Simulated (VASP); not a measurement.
## Al3GaSb4: single point with PBE

The system is Al3GaSb4.

```
Al Ga Sb
1.0
     4.43435    0.00158    0.00026
     0.00163    4.43598   -0.00008
     0.00343   -0.00249   12.27760
Al Ga Sb
3 1 4
Cartesian
  2.2161 2.2185 3.0635
  0.0039 0.0020 6.1395
  2.2217 2.2170 9.2146
  -0.0009 -0.0038 -0.0004
  2.2204 0.0009 4.6003
  0.0044 2.2194 7.6776
  2.2195 -0.0018 10.7451
  -0.0010 2.2141 1.5317
```

The cell was built by a generator and needn't be a form met in nature.

The cell isn't the ideal one: cell x1, atoms moved at random (sigma 0.15 Å) and cell strained at random (1.5 %), then relaxed without symmetry.

| Quantity | Value |
| --- | --- |
| Program | VASP 6.6.1 |
| Task | single point |
| Functional | PBE |
| Potentials or basis | VASP PAW PBE potentials, release 64 (Al, Ga_d, Sb) |
| Cutoff | 520 eV |
| k mesh | 4 × 4 × 1 |
| Occupations | gaussian, width 0.1 eV |
| Spin | no spin polarisation |

* Pressure: 0.0 GPa
* Largest force: 0.008 eV/Å
* Band gap on the k mesh: 0.65 eV, direct

Forces on the atoms (eV/Å):
```
Al   0.003  0.000 -0.001
Al  -0.003 -0.004 -0.003
Al  -0.001 -0.002  0.001
Ga  -0.002  0.000  0.003
Sb   0.000 -0.001  0.008
Sb  -0.001 -0.001 -0.008
Sb   0.003  0.002 -0.004
Sb   0.001  0.006  0.004
```

Levels at points of the mesh, in eV from the valence-band top:
| k point | band 18 | band 19 | band 20 | band 21 | band 22 | band 23 | band 24 | band 25 |
| --- | --- | --- | --- | --- | --- | --- | --- | --- |
| (0.00, 0.00, 0.00) | -1.47 | -0.09 | -0.09 | 0.00 | 0.65 | 1.16 | 1.24 | 1.45 |
| (0.50, 0.00, 0.00) | -1.08 | -1.01 | -0.93 | -0.89 | 0.69 | 1.12 | 2.16 | 2.24 |
| (0.00, 0.50, 0.00) | -1.08 | -1.01 | -0.93 | -0.89 | 0.69 | 1.13 | 2.17 | 2.24 |
| (0.50, 0.50, 0.00) | -2.20 | -2.20 | -2.19 | -2.17 | 1.13 | 1.27 | 1.27 | 1.50 |

Run time: 55 s on 1 thread of Intel(R) Xeon(R) 6975P-C (Granite Rapids) (shared host), peak memory 0.37 GiB.

Caveat: the k mesh is coarse (spacing up to 0.51 Å⁻¹), so the values aren't converged; spin-orbit coupling is left out, which moves the levels of the heavy elements; an odd mesh through Γ misses points on the zone boundary, where band edges often lie.
